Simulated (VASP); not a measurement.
All values below come from PBE GGA, VASP's PBE PAW potentials (set 64) (plane waves; VASP).

The input files of a VASP run:

### INCAR
```
! general
SYSTEM   =  BaS3
PREC     =  Accurate
ENCUT    =  400
LREAL    =  .FALSE.
LASPH    =  .TRUE.
ICHARG   =  11

! electronic loop
EDIFF    =  1E-7
NELM     =  100
ALGO     =  Normal
LMAXMIX  =  4

! smearing
ISMEAR   =  0
SIGMA    =  0.05

! functional
GGA      =  PE

! output
LWAVE    =  .FALSE.
LCHARG   =  .FALSE.
LORBIT   =  11
```

POSCAR:
```
BaS3
1
    6.9842267154     0.0000000000     0.0000000000
    0.0000000000     6.9842267154     0.0000000000
    0.0000000000     0.0000000000     4.2283676881
Ba S
2 6
Direct
  0.0000000000   0.0000000000   0.0000000000
  0.5000000000   0.5000000000   0.0000000000
  0.0000000000   0.5000000000   0.2102347411
  0.5000000000   0.0000000000   0.7897652589
  0.1786633894   0.3213366106   0.4741714938
  0.6786633894   0.1786633894   0.5258285062
  0.3213366106   0.8213366106   0.5258285062
  0.8213366106   0.6786633894   0.4741714938
```

File KPOINTS:
```
k-points along high-symmetry lines
10
Line-mode
Reciprocal
  0.000000   0.000000   0.000000 ! GAMMA
  0.000000   0.500000   0.000000 ! X

  0.000000   0.500000   0.000000 ! X
  0.500000   0.500000   0.000000 ! M

  0.500000   0.500000   0.000000 ! M
  0.000000   0.000000   0.000000 ! GAMMA

  0.000000   0.000000   0.000000 ! GAMMA
  0.000000   0.000000   0.500000 ! Z

  0.000000   0.000000   0.500000 ! Z
  0.000000   0.500000   0.500000 ! R

  0.000000   0.500000   0.500000 ! R
  0.500000   0.500000   0.500000 ! A

  0.500000   0.500000   0.500000 ! A
  0.000000   0.000000   0.500000 ! Z

  0.000000   0.500000   0.000000 ! X
  0.000000   0.500000   0.500000 ! R

  0.500000   0.500000   0.000000 ! M
  0.500000   0.500000   0.500000 ! A
```

POTCAR, in this order: Ba_sv S (PBE.64 set). Program: vasp_std. Read from the step before: CHGCAR.

The run wrote:

OSZICAR:
```
       N       E                     dE             d eps       ncg     rms          rms(c)
DAV:   1     0.325625364713E+03    0.32563E+03   -0.21651E+04  5940   0.121E+03
DAV:   2    -0.121886643307E+02   -0.33781E+03   -0.33356E+03  8695   0.239E+02
DAV:   3    -0.364626322295E+02   -0.24274E+02   -0.24107E+02  7800   0.689E+01
DAV:   4    -0.370486057583E+02   -0.58597E+00   -0.58493E+00  8943   0.112E+01
DAV:   5    -0.370591232699E+02   -0.10518E-01   -0.10514E-01  7967   0.134E+00
DAV:   6    -0.370594197912E+02   -0.29652E-03   -0.29650E-03  9088   0.199E-01
DAV:   7    -0.370594229604E+02   -0.31692E-05   -0.31693E-05  7968   0.222E-02
DAV:   8    -0.370594230327E+02   -0.72339E-07   -0.72305E-07  7415   0.277E-03
   1 F= -.37059423E+02 E0= -.37059423E+02  d E =-.433307E-17
```

**OUTCAR**
```
 val. band max:        3.4050363221   @ k =   0.0000   0.0000   0.0000

 cond. band min:       4.7922857050   @ k =   0.0000   0.0000   0.1111



 k-point     1 :       0.0000    0.0000    0.0000
  band No.  band energies     occupation
      1     -23.7288      2.00000
      2     -23.7172      2.00000
      3     -12.1534      2.00000
      4     -11.9104      2.00000
      5     -10.0216      2.00000
      6     -10.0216      2.00000
      7      -8.9899      2.00000
      8      -8.9899      2.00000
      9      -8.7376      2.00000
     10      -8.7173      2.00000
     11      -8.1279      2.00000
     12      -8.1279      2.00000
     13      -6.3513      2.00000
     14      -6.3241      2.00000
     15      -1.9272      2.00000
     16      -1.9272      2.00000
     17      -0.6964      2.00000
     18      -0.5669      2.00000
     19      -0.1762      2.00000
     20      -0.1762      2.00000
     21      -0.0375      2.00000
     22       1.2981      2.00000
     23       1.8386      2.00000
     24       1.9826      2.00000
     25       1.9826      2.00000
     26       2.0666      2.00000
     27       3.4050      2.00000
     28       3.4050      2.00000
     29       4.8488      0.00000
     30       4.8517      0.00000
     31       6.2549      0.00000
     32       6.2560      0.00000
     33       6.4128      0.00000

 k-point     2 :       0.0000    0.0556    0.0000
  band No.  band energies     occupation
      1     -23.7287      2.00000
      2     -23.7173      2.00000
      3     -12.1533      2.00000
      4     -11.9147      2.00000
      5     -10.0164      2.00000
      6     -10.0130      2.00000
      7      -8.9915      2.00000
      8      -8.9873      2.00000
      9      -8.7374      2.00000
     10      -8.7178      2.00000
     11      -8.1362      2.00000
     12      -8.1358      2.00000
     13      -6.3479      2.00000
     14      -6.3223      2.00000
     15      -1.9244      2.00000
     16      -1.9230      2.00000
...
```

The density is held fixed in this step, so its total energy and stress have no physical meaning. Unless said otherwise, spin-orbit coupling is left out, though it shifts the bands of the heavy elements here.

The compound is BaS3 in the sg113 structure. It was relaxed first.
